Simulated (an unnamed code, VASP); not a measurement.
# Nb2Al (Nb-Al-Nb stack, (111) layers) in two plane-wave programs

Aim: how closely do two programs agree when they are given the same cell, functional and k mesh? The cell is taken from a series of runs on this material, whose earlier steps may have relaxed, scaled, displaced or heated it; both programs get it as it stands.

Calculated with the unnamed code; plane waves, with VASP 6.6.1 beside it; LDA.

## Step 1: Starting point

The cell holds 3 atoms: 2 Nb and 1 Al. Its edges and angles: a = 2.736 Å, b = 2.736 Å, c = 33.153 Å, α = 90.0°, β = 90.0°, γ = 120.0°. It derives from Nb2Al. Vacuum lies along c.

## Step 2: VASP: zone-centre phonons, LDA

Second derivatives magnify differences that forces hide, and they need a tight electronic threshold.

Lines of VASP's logs that name or quote its potential files are left out.

The input, INCAR:

```
SYSTEM = Nb2Al
PREC = Accurate
ENCUT = 500
EDIFF = 1E-08
NELM = 120
ISMEAR = 1
SIGMA = 0.2
LREAL = .FALSE.
ALGO = Normal
GGA = PW92
NBANDS = 20
LASPH = .TRUE.
LORBIT = 11
LWAVE = .FALSE.
LCHARG = .FALSE.
ISIF = 2
IBRION = 8
GGA_COMPAT = .FALSE.
NELMDL = -8
KPAR = 2
```

The input, POSCAR:

```
Nb2Al
1.0
    2.7357215805      0.0000000000      0.0000000000
   -1.3678607902      2.3692043864      0.0000000000
    0.0000000000      0.0000000000     33.1530758754
Nb Al
2 1
Direct
    1.0000000000      0.0000000000      0.1645891042
    0.6666666666      0.3333333334      0.3082641556
    0.3333333333      0.6666666667      0.2364266299
```

The input, KPOINTS:

```
Automatic mesh
0
Gamma
6 6 1
0 0 0
```

The projector-augmented-wave data sets are Nb_sv and Al (LDA family, release 64).

Command:

```bash
$ mpirun -np 2 vasp_std
```

Numbers of over 12 decimals in the logs are rounded to 6 here.

What it wrote:

```text
[banner, memory and clock lines left out]
running    2 mpi-ranks, on    1 nodes
 distrk:  each k-point on    1 cores,    2 groups
 distr:  one band on    1 cores,    1 groups

 POSCAR found type information on POSCAR NbAl
 POSCAR found :  2 types and       3 ions
|                                                                             |
|               ----> ADVICE to this user running VASP <----                  |
|                                                                             |
|     You enforced a specific xc type in the INCAR file but a different       |
|     [... a line on the potential file left out ...]
|     I HOPE YOU KNOW WHAT YOU ARE DOING!                                     |
|                                                                             |

 LDA part: xc-table for (Slater(with rela. corr.)+PW92), standard interpolation
 POSCAR, INCAR and KPOINTS ok, starting setup
 FFT: planning ... GRIDC
 FFT: planning ... GRID_SOFT
 FFT: planning ... GRID
 WAVECAR not read
 entering main loop
       N       E                     dE             d eps       ncg     rms          rms(c)
DAV:   1     0.239566608702E+03    0.23957E+03   -0.14937E+04   368   0.113E+03
DAV:   2    -0.769376043193E+00   -0.24034E+03   -0.23461E+03   404   0.428E+02
DAV:   3    -0.240441902698E+02   -0.23275E+02   -0.22446E+02   476   0.929E+01
DAV:   4    -0.261967643903E+02   -0.21526E+01   -0.21229E+01   448   0.306E+01
DAV:   5    -0.262681318497E+02   -0.71367E-01   -0.71080E-01   504   0.555E+00
DAV:   6    -0.262700672338E+02   -0.19354E-02   -0.19390E-02   472   0.851E-01
DAV:   7    -0.262701102554E+02   -0.43022E-04   -0.43013E-04   464   0.153E-01
DAV:   8    -0.262701125935E+02   -0.23381E-05   -0.23374E-05   488   0.291E-02    0.107E+01
DAV:   9    -0.249778380916E+02    0.12923E+01   -0.11588E+01   388   0.206E+01    0.414E+00
DAV:  10    -0.247198231467E+02    0.25801E+00   -0.41704E+00   364   0.117E+01    0.245E+00
DAV:  11    -0.244909832415E+02    0.22884E+00   -0.10804E+00   412   0.673E+00    0.948E-01
DAV:  12    -0.244939846456E+02   -0.30014E-02   -0.59786E-02   408   0.186E+00    0.410E-01
DAV:  13    -0.244940633836E+02   -0.78738E-04   -0.10598E-02   444   0.831E-01    0.106E-01
DAV:  14    -0.244942503790E+02   -0.18700E-03   -0.87623E-04   416   0.214E-01    0.547E-02
[...]
DAV:  24    -0.244955364525E+02   -0.90776E-06   -0.18441E-08   244   0.102E-03    0.108E-04
DAV:  25    -0.244955374444E+02   -0.99188E-06   -0.19802E-08   244   0.522E-04    0.178E-04
DAV:  26    -0.244955378154E+02   -0.37101E-06   -0.47220E-09   220   0.451E-04    0.739E-05
DAV:  27    -0.244955379897E+02   -0.17431E-06   -0.30280E-09   216   0.346E-04    0.469E-05
DAV:  28    -0.244955381748E+02   -0.18510E-06   -0.92188E-10   208   0.241E-04    0.338E-05
DAV:  29    -0.244955382518E+02   -0.76966E-07   -0.52130E-10   208   0.162E-04    0.223E-05
DAV:  30    -0.244955382711E+02   -0.19340E-07    0.44273E-11   200   0.153E-04    0.326E-05
DAV:  31    -0.244955382793E+02   -0.81814E-08    0.14197E-10   200   0.852E-05
   1 F= -.24495538E+02 E0= -.24488064E+02  d E =-.224232E-01
 Linear response reoptimize wavefunctions to high precision
DAV:   1    -0.244955382814E+02   -0.21550E-08    0.21003E-10   200   0.803E-05
DAV:   2    -0.244955382814E+02    0.72760E-11    0.25183E-10   200   0.508E-05
 Linear response DOF=           4
 Linear response progress:
  Degree of freedom:   1/  4
       N       E                     dE             d eps       ncg     rms          rms(c)
RMM:   1    -0.466943301608E+00   -0.46694E+00    0.54429E+00   878   0.378E+01
RMM:   2    -0.362792448532E+00    0.10415E+00   -0.60199E-01  1221   0.534E+00    0.251E-01
RMM:   3    -0.365581520585E+00   -0.27891E-02   -0.43804E-02  1667   0.136E+00    0.132E-01
RMM:   4    -0.365662910911E+00   -0.81390E-04   -0.95404E-03  1936   0.504E-01    0.278E-02
RMM:   5    -0.366032376331E+00   -0.36947E-03   -0.20351E-03  1979   0.218E-01    0.281E-02
[...]
RMM:   9    -0.365990017754E+00    0.49370E-04   -0.35943E-05  1929   0.247E-02    0.180E-03
RMM:  10    -0.365971230355E+00    0.18787E-04   -0.25027E-05  2057   0.147E-02    0.237E-03
RMM:  11    -0.365974939631E+00   -0.37093E-05   -0.10754E-05  2122   0.880E-03    0.134E-03
RMM:  12    -0.365976730799E+00   -0.17912E-05   -0.63510E-06  2122   0.566E-03    0.101E-03
RMM:  13    -0.365977128709E+00   -0.39791E-06   -0.33550E-06  2110   0.396E-03    0.773E-04
RMM:  14    -0.365977991982E+00   -0.86327E-06   -0.18239E-06  1752   0.388E-03    0.133E-04
RMM:  15    -0.365978763494E+00   -0.77151E-06   -0.89628E-07  2081   0.237E-03    0.961E-05
RMM:  16    -0.365978307061E+00    0.45643E-06   -0.63672E-07  1991   0.193E-03    0.310E-05
RMM:  17    -0.365978284284E+00    0.22777E-07   -0.35215E-07  2124   0.159E-03    0.460E-05
RMM:  18    -0.365978355948E+00   -0.71664E-07   -0.30572E-07  2114   0.139E-03    0.510E-05
RMM:  19    -0.365978242911E+00    0.11304E-06   -0.72016E-08  1923   0.125E-03    0.786E-05
RMM:  20    -0.365978510379E+00   -0.26747E-06   -0.13823E-07  1836   0.118E-03    0.159E-05
RMM:  21    -0.365978599316E+00   -0.88937E-07   -0.14692E-08  2049   0.106E-03    0.129E-05
RMM:  22    -0.365978625034E+00   -0.25718E-07   -0.57470E-08  2133   0.983E-04    0.117E-05
RMM:  23    -0.365978629137E+00   -0.41029E-08   -0.12625E-07  2182   0.928E-04    0.141E-05
RMM:  24    -0.365978636082E+00   -0.69445E-08   -0.53179E-08  2149   0.890E-04    0.156E-05
 first order change of Fermi-energy   0.30033E-03
 force on displaced ion       1 direction 1 :  -0.107   0.008   0.000
 Linear response progress:
  Degree of freedom:   2/  4
       N       E                     dE             d eps       ncg     rms          rms(c)
RMM:   1    -0.820670950811E+00   -0.82067E+00    0.56983E+00   313   0.382E+01
RMM:   2    -0.759111483014E+00    0.61559E-01   -0.67980E-01   442   0.555E+00    0.198E-01
RMM:   3    -0.764677143771E+00   -0.55657E-02   -0.48201E-02   521   0.132E+00    0.143E-01
RMM:   4    -0.769100419597E+00   -0.44233E-02   -0.36227E-03   570   0.458E-01    0.343E-01
RMM:   5    -0.766069431504E+00    0.30310E-02   -0.20450E-03   560   0.247E-01    0.431E-02
RMM:   6    -0.766222016856E+00   -0.15259E-03   -0.46394E-04   630   0.129E-01    0.279E-02
RMM:   7    -0.766091597202E+00    0.13042E-03   -0.19085E-04   657   0.677E-02    0.170E-02
RMM:   8    -0.766030279161E+00    0.61318E-04   -0.60389E-05   645   0.412E-02    0.527E-03
RMM:   9    -0.765964790398E+00    0.65489E-04   -0.13149E-05   706   0.207E-02    0.177E-03
RMM:  10    -0.765939132679E+00    0.25658E-04   -0.39990E-06   697   0.103E-02    0.965E-04
RMM:  11    -0.765924632048E+00    0.14501E-04   -0.19165E-06   692   0.630E-03    0.540E-04
RMM:  12    -0.765922794012E+00    0.18380E-05   -0.85755E-07   701   0.423E-03    0.142E-04
RMM:  13    -0.765921162520E+00    0.16315E-05   -0.98391E-07   736   0.292E-03    0.911E-05
RMM:  14    -0.765919744567E+00    0.14180E-05   -0.53768E-07   723   0.217E-03    0.631E-05
[...]
RMM:  30    -0.765918655666E+00   -0.18947E-07   -0.25604E-07   724   0.820E-04    0.170E-06
RMM:  31    -0.765918666342E+00   -0.10676E-07   -0.26736E-07   714   0.816E-04    0.113E-06
RMM:  32    -0.765918667734E+00   -0.13923E-08   -0.27394E-07   670   0.814E-04    0.212E-06
RMM:  33    -0.765918666044E+00    0.16908E-08   -0.27990E-07   651   0.812E-04    0.125E-06
RMM:  34    -0.765918666288E+00   -0.24418E-09   -0.28683E-07   610   0.811E-04    0.164E-06
RMM:  35    -0.765918666454E+00   -0.16607E-09   -0.28984E-07   600   0.809E-04    0.140E-06
RMM:  36    -0.765918666278E+00    0.17621E-09   -0.30702E-07   612   0.808E-04    0.158E-06
RMM:  37    -0.765918668356E+00   -0.20786E-08   -0.30969E-07   585   0.807E-04    0.163E-06
 first order change of Fermi-energy  -0.14611E+00
 force on displaced ion       1 direction 3 :  -0.000   0.000  -5.072
 Linear response progress:
  Degree of freedom:   3/  4
       N       E                     dE             d eps       ncg     rms          rms(c)
RMM:   1    -0.293300909624E-02   -0.29330E-02   -0.25661E-03   977   0.286E-01
RMM:   2    -0.291883394936E-02    0.14175E-04   -0.22630E-04   953   0.739E-02    0.311E-02
RMM:   3    -0.290655084407E-02    0.12283E-04   -0.30950E-05  1102   0.237E-02    0.193E-02
RMM:   4    -0.290452823586E-02    0.20226E-05   -0.59359E-06  1049   0.157E-02    0.188E-03
RMM:   5    -0.290473916193E-02   -0.21093E-06   -0.15774E-06  1129   0.512E-03    0.917E-04
RMM:   6    -0.290491942909E-02   -0.18027E-06   -0.32500E-07  1225   0.242E-03    0.407E-04
RMM:   7    -0.290502897809E-02   -0.10955E-06   -0.77282E-08  1235   0.107E-03    0.207E-04
RMM:   8    -0.290516443164E-02   -0.13545E-06   -0.23930E-08  1333   0.504E-04    0.823E-05
RMM:   9    -0.290523637108E-02   -0.71939E-07   -0.67960E-09  1402   0.254E-04    0.189E-05
RMM:  10    -0.290525416147E-02   -0.17790E-07   -0.44105E-09  1387   0.143E-04    0.865E-06
RMM:  11    -0.290525745056E-02   -0.32891E-08   -0.28642E-09  1398   0.984E-05    0.411E-06
 first order change of Fermi-energy  -0.19296E-02
 force on displaced ion       3 direction 1 :  -1.658   0.000   0.000
 Linear response progress:
  Degree of freedom:   4/  4
       N       E                     dE             d eps       ncg     rms          rms(c)
RMM:   1    -0.284163795078E-01   -0.28416E-01   -0.77725E-03   713   0.997E-01
RMM:   2    -0.241944839896E-01    0.42219E-02   -0.29235E-03   426   0.415E-01    0.163E-01
RMM:   3    -0.547127228776E-01   -0.30518E-01   -0.30154E-04   540   0.328E-01    0.963E-01
RMM:   4    -0.234561093359E-01    0.31257E-01   -0.37315E-03   478   0.269E-01    0.519E-02
RMM:   5    -0.234495662788E-01    0.65431E-05   -0.53412E-04   569   0.117E-01    0.236E-02
RMM:   6    -0.234814466734E-01   -0.31880E-04    0.31644E-05   614   0.438E-02    0.196E-02
RMM:   7    -0.234968411879E-01   -0.15395E-04    0.12776E-04   593   0.325E-02    0.483E-03
RMM:   8    -0.234932979933E-01    0.35432E-05    0.10939E-04   584   0.154E-02    0.315E-03
RMM:   9    -0.234912445600E-01    0.20534E-05    0.12495E-04   646   0.757E-03    0.255E-03
RMM:  10    -0.234939433991E-01   -0.26988E-05    0.10150E-04   687   0.396E-03    0.193E-03
RMM:  11    -0.234971078402E-01   -0.31644E-05    0.77097E-05   637   0.255E-03    0.808E-04
RMM:  12    -0.234987164588E-01   -0.16086E-05    0.67102E-05   593   0.202E-03    0.402E-04
RMM:  13    -0.235008417243E-01   -0.21253E-05    0.45957E-05   644   0.892E-04    0.136E-04
RMM:  14    -0.235018702658E-01   -0.10285E-05    0.34330E-05   619   0.659E-04    0.857E-05
[...]
RMM:  26    -0.235052029349E-01   -0.16060E-07    0.56487E-07   612   0.458E-05    0.638E-07
RMM:  27    -0.235052355294E-01   -0.32594E-07    0.23961E-07   524   0.451E-05    0.473E-07
RMM:  28    -0.235052361001E-01   -0.57075E-09    0.23480E-07   506   0.447E-05    0.529E-07
RMM:  29    -0.235052444740E-01   -0.83739E-08    0.15171E-07   478   0.444E-05    0.493E-07
RMM:  30    -0.235052419588E-01    0.25152E-08    0.17707E-07   495   0.443E-05    0.423E-07
RMM:  31    -0.235052495059E-01   -0.75472E-08    0.10184E-07   441   0.441E-05    0.516E-07
RMM:  32    -0.235052464178E-01    0.30882E-08    0.13178E-07   440   0.440E-05    0.430E-07
RMM:  33    -0.235052534828E-01   -0.70650E-08    0.63778E-08   440   0.440E-05    0.517E-07
 first order change of Fermi-energy   0.22368E-01
 force on displaced ion       3 direction 3 :  -0.000   0.000  -8.246
 Linear response finished
```

Hardware: 2 MPI ranks of Intel Xeon 6975P-C (Granite Rapids), shared host.

OUTCAR, selected parts (step 2):

```text
ion  position               nearest neighbor table
   1  0.000  0.000  0.165-   3 2.86   3 2.86   3 2.86
   2  0.667  0.333  0.308-   3 2.86   3 2.86   3 2.86
   3  0.333  0.667  0.236-   2 2.86   1 2.86   2 2.86   1 2.86   2 2.86   1 2.86

  LATTYP: Found a hexagonal cell.
 ALAT       =     2.7357215805
 C/A-ratio  =    12.1185854992

 Subroutine GETGRP returns: Found 12 space group operations
 (whereof  6 operations were pure point group operations)

The static configuration has the point symmetry C_3v.
 The point group associated with its full space group is D_3d.

 Found      7 irreducible k-points:

   k-points           NKPTS =      7   k-points in BZ     NKDIM =      7   number of bands    NBANDS=     20

   dimension x,y,z NGX =    20 NGY =   20 NGZ =  250
   dimension x,y,z NGXF=    40 NGYF=   40 NGZF=  500

   ENCUT  =  500.0 eV  36.75 Ry    6.06 a.u.   4.99  4.99 60.45*2*pi/ulx,y,z

   NELECT =      29.0000    total number of electrons

 k-points in reciprocal lattice and weights: Automatic mesh
   0.00000000  0.00000000  0.00000000       0.028
   0.16666667 -0.00000000  0.00000000       0.167
   0.33333333 -0.00000000  0.00000000       0.167
   0.50000000  0.00000000  0.00000000       0.083
   0.16666667  0.16666667  0.00000000       0.167
   0.33333333  0.16666667  0.00000000       0.333
   0.33333333  0.33333333  0.00000000       0.056

 average (electrostatic) potential at core
       1 -89.6472       2 -89.6472       3 -79.7391

  Total       -0.4436703     -0.4436703      0.1140655     -0.0000000      0.0000000     -0.0000000
  in kB       -3.3080547     -3.3080547      0.8504851     -0.0000000      0.0000000     -0.0000000
  external PRESSURE =      -1.9218748 kB  Pullay stress =       0.0000000 kB

  energy-cutoff  :      500.00
  volume of cell :      214.88
      direct lattice vectors                 reciprocal lattice vectors
     2.735721580  0.000000000  0.000000000     0.365534273  0.211041311  0.000000000
    -1.367860790  2.369204386  0.000000000     0.000000000  0.422082622  0.000000000
     0.000000000  0.000000000 33.153075875     0.000000000  0.000000000  0.030163114

 POSITION                                       TOTAL-FORCE (eV/Angst)
 -----------------------------------------------------------------------------------
      0.00000      0.00000      5.45664         0.000000      0.000000     -0.031865
      1.36786      0.78973     10.21990        -0.000000      0.000000      0.031865
     -0.00000      1.57947      7.83827        -0.000000      0.000000     -0.000000
 -----------------------------------------------------------------------------------
    total drift:                                0.000000     -0.000000      0.000023

 Eigenvectors and eigenvalues of the dynamical matrix
 ----------------------------------------------------

   1 f  =    9.247742 THz    58.105275 2PiTHz  308.471459 cm-1    38.245569 meV
             X         Y         Z           dx          dy          dz
      0.000000  0.000000  5.456635     0.000000    0.000000   -0.251546
      1.367861  0.789735 10.219905     0.000000    0.000000   -0.251546
     -0.000000  1.579470  7.838270    -0.000000   -0.000000    0.934585

   2 f  =    4.148867 THz    26.068102 2PiTHz  138.391315 cm-1    17.158329 meV
             X         Y         Z           dx          dy          dz
      0.000000  0.000000  5.456635    -0.168171   -0.188374   -0.000000
      1.367861  0.789735 10.219905    -0.168171   -0.188374    0.000000
     -0.000000  1.579470  7.838270     0.622058    0.696786    0.000000

   3 f  =    4.148867 THz    26.068102 2PiTHz  138.391315 cm-1    17.158329 meV
             X         Y         Z           dx          dy          dz
      0.000000  0.000000  5.456635     0.188374   -0.168171    0.000000
      1.367861  0.789735 10.219905     0.188374   -0.168171   -0.000000
     -0.000000  1.579470  7.838270    -0.696786    0.622058    0.000000

   4 f  =    3.982871 THz    25.025116 2PiTHz  132.854272 cm-1    16.471823 meV
             X         Y         Z           dx          dy          dz
      0.000000  0.000000  5.456635     0.000000   -0.000000   -0.707107
      1.367861  0.789735 10.219905     0.000000   -0.000000    0.707107
     -0.000000  1.579470  7.838270    -0.000000   -0.000000    0.000000

   5 f/i=    0.003328 THz     0.020908 2PiTHz    0.110998 cm-1     0.013762 meV
             X         Y         Z           dx          dy          dz
      0.000000  0.000000  5.456635     0.000000   -0.000000   -0.660852
      1.367861  0.789735 10.219905     0.000000   -0.000000   -0.660852
     -0.000000  1.579470  7.838270     0.000000   -0.000000   -0.355739

   6 f/i=    0.004624 THz     0.029056 2PiTHz    0.154251 cm-1     0.019125 meV
             X         Y         Z           dx          dy          dz
      0.000000  0.000000  5.456635     0.267234   -0.604003    0.000000
      1.367861  0.789735 10.219905     0.267234   -0.604003    0.000000
     -0.000000  1.579470  7.838270     0.144491   -0.326580    0.000000

   7 f/i=    0.004624 THz     0.029056 2PiTHz    0.154251 cm-1     0.019125 meV
             X         Y         Z           dx          dy          dz
      0.000000  0.000000  5.456635     0.604003    0.267234   -0.000000
      1.367861  0.789735 10.219905     0.604003    0.267234   -0.000000
     -0.000000  1.579470  7.838270     0.326580    0.144491   -0.000000

   8 f/i=    1.277856 THz     8.029004 2PiTHz   42.624680 cm-1     5.284784 meV
             X         Y         Z           dx          dy          dz
      0.000000  0.000000  5.456635     0.527494   -0.470904    0.000000
      1.367861  0.789735 10.219905    -0.527494    0.470904   -0.000000
     -0.000000  1.579470  7.838270     0.000000    0.000000   -0.000000

   9 f/i=    1.277856 THz     8.029004 2PiTHz   42.624680 cm-1     5.284784 meV
             X         Y         Z           dx          dy          dz
      0.000000  0.000000  5.456635     0.470904    0.527494    0.000000
      1.367861  0.789735 10.219905    -0.470904   -0.527494   -0.000000
     -0.000000  1.579470  7.838270     0.000000    0.000000   -0.000000

 ELASTIC MODULI CONTR FROM IONIC RELAXATION (kBar)
 Direction    XX          YY          ZZ          XY          YZ          ZX
 --------------------------------------------------------------------------------
 XX         -17.2044    -17.2044    -93.6056     -0.0000      0.0000      0.0000
 YY         -17.2044    -17.2044    -93.6056     -0.0000      0.0000      0.0000
 ZZ         -93.6056    -93.6056   -509.2881     -0.0000      0.0000      0.0000
 XY          -0.0000     -0.0000     -0.0000      0.0000      0.0000     -0.0000
 YZ           0.0000      0.0000      0.0000      0.0000      0.0000     -0.0000
 ZX           0.0000      0.0000      0.0000      0.0000     -0.0000      0.0000
 --------------------------------------------------------------------------------
```

[end of part 1 of 2]

[Lines on the potential files, build, host, timing and source positions are cut from VASP's logs without a mark.]

[Logs are printed without paths, hosts, clocks, repeated set-up lines and the standing remarks that a program may print on its own settings, such as how far it seeks lower states.]

[Hosts, paths, dates, database ids (printed as entryN), source tags and the programs' standing remarks are cut or masked in the printed files.]

[VASP runs that did not converge can be left out without a line of their own.]
